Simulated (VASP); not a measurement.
```
CrTiN2
1.0
    1.48990     0.86020     4.60990
   -1.48990     0.86020     4.60990
    0.00000    -1.72039     4.60990
Ti Cr N
1 1 2
Direct
  0.50000   0.50000   0.50000
  0.00000   0.00000   0.00000
  0.25267   0.25267   0.25267
  0.74733   0.74733   0.74733
```

Level of theory: PBEsol GGA, VASP's PBE PAW potentials (set 64) (plane waves; VASP 6.6.1). Settings: 520 eV cut-off, 13×13×13 Γ-centred mesh, tetrahedra with Blöchl corrections, potentials Ti_sv Cr_pv N.

The run has a spin-polarised start. With one Cr in the cell, all Cr moments are parallel; antiferromagnetic orders among them would need a larger cell and could lie lower.

Task: What does the run give for the cell moment, energy per atom (σ→0), band gap (on the k-mesh) with the smallest direct gap where there is one?

Result: 
The band gap (on the k-mesh) comes out as none (metal, semimetal or under 0.01 eV). The cell moment comes out as 2.03 μB and the energy per atom (σ→0) comes out as -10.180 eV/atom.

Task: Give the moment on each site (PAW-sphere projection).

Result: 
```json
[
 {"site": "Ti1", "moment (μB)": "-0.22"},
 {"site": "Cr2", "moment (μB)": "2.19"},
 {"site": "N3", "moment (μB)": "0.01"},
 {"site": "N4", "moment (μB)": "0.01"}
]
```

The structure comes from a computed database's TiCrN2 entry (R-3m); how it stands against other phases isn't given here. It was relaxed first.
